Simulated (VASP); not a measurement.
Method: PBE GGA, VASP's PBE PAW potentials (set 64) (plane waves; VASP).

VASP ran on this input.

**KPOINTS**
```
Automatic
0
G
 7 7 1
0 0 0
```

### POSCAR
```
Sr(100) slab
1
    4.2563446125     0.0000000000     0.0000000000
    0.0000000000     4.2563446125     0.0000000000
    0.0000000000     0.0000000000    26.8892067530
Sr
4
Direct
  0.0000000000   0.5000000000   0.3322479190
  0.5000000000   0.0000000000   0.4436848826
  0.0000000000   0.5000000000   0.5563151174
  0.5000000000   0.0000000000   0.6677520810
```

### INCAR
```
SYSTEM = Sr(100) slab
PREC = Normal
ENCUT = 400
EDIFF = 1E-6
NELM = 100
ALGO = Normal
LREAL = .FALSE.
LASPH = .TRUE.
ISMEAR = 1
SIGMA = 0.1
GGA = PE
LMAXMIX = 4
LWAVE = .FALSE.
LCHARG = .FALSE.
NELMIN = 4
LDIPOL = .TRUE.
IDIPOL = 3
DIPOL = 0.5 0.5 0.5
LVHAR = .TRUE.
LORBIT = 11
```

POTCAR, in this order: Sr_sv (PBE.64 set). Program: vasp_std. Read from the step before: WAVECAR.

Output of the run:

### OSZICAR
```
       N       E                     dE             d eps       ncg     rms          rms(c)
DAV:   1    -0.576359604549E+01   -0.57636E+01   -0.72930E-05   624   0.159E-02    0.178E-02
DAV:   2    -0.576359032537E+01    0.57201E-05   -0.10688E-04   632   0.179E-02    0.154E-02
DAV:   3    -0.576358938206E+01    0.94331E-06   -0.73518E-06   448   0.602E-03    0.538E-03
DAV:   4    -0.576358928539E+01    0.96673E-07   -0.11129E-06   432   0.283E-03
   1 F= -.57635893E+01 E0= -.57608417E+01  d E =-.824287E-02
```

OUTCAR:
```
------------------------ aborting loop because EDIFF is reached ----------------------------------------
  FORCE on cell =-STRESS in cart. coord.  units (eV):
  Direction    XX          YY          ZZ          XY          YZ          ZX
  --------------------------------------------------------------------------------------
  Total       -0.5843940     -0.5843940     -0.0468926      0.0000000      0.0000000      0.0000000
  in kB       -1.9220503     -1.9220503     -0.1542280      0.0000000      0.0000000      0.0000000
  external PRESSURE =      -1.3327762 kB  Pullay stress =       0.0000000 kB
  volume of cell :      487.14
      direct lattice vectors                 reciprocal lattice vectors
     4.256344613  0.000000000  0.000000000     0.234943382  0.000000000  0.000000000
     0.000000000  4.256344613  0.000000000     0.000000000  0.234943382  0.000000000
     0.000000000  0.000000000 26.889206753     0.000000000  0.000000000  0.037189643
 POSITION                                       TOTAL-FORCE (eV/Angst)
 -----------------------------------------------------------------------------------
      0.00000      2.12817      8.93388        -0.000000      0.000000      0.008767
      2.12817      0.00000     11.93033         0.000000     -0.000000     -0.021692
      0.00000      2.12817     14.95887        -0.000000     -0.000000      0.021692
      2.12817      0.00000     17.95532         0.000000     -0.000000     -0.008767
 -----------------------------------------------------------------------------------
    total drift:                                0.000000      0.000000      0.000000
  FREE ENERGIE OF THE ION-ELECTRON SYSTEM (eV)
  ---------------------------------------------------
  free  energy   TOTEN  =        -5.7635892854 eV

  energy  without entropy=       -5.7553464127  energy(sigma->0) =       -5.76084166

 total charge

# of ion       s       p       d       tot
------------------------------------------
    1        2.075   5.693   0.108   7.875
    2        2.064   5.707   0.137   7.907
    3        2.064   5.707   0.137   7.907
    4        2.075   5.693   0.108   7.875
--------------------------------------------------
tot          8.277  22.798   0.490  31.566
```
(Selected blocks of OUTCAR.)

The cell is a thin slab with vacuum, built from Sr (fcc): (100) face.
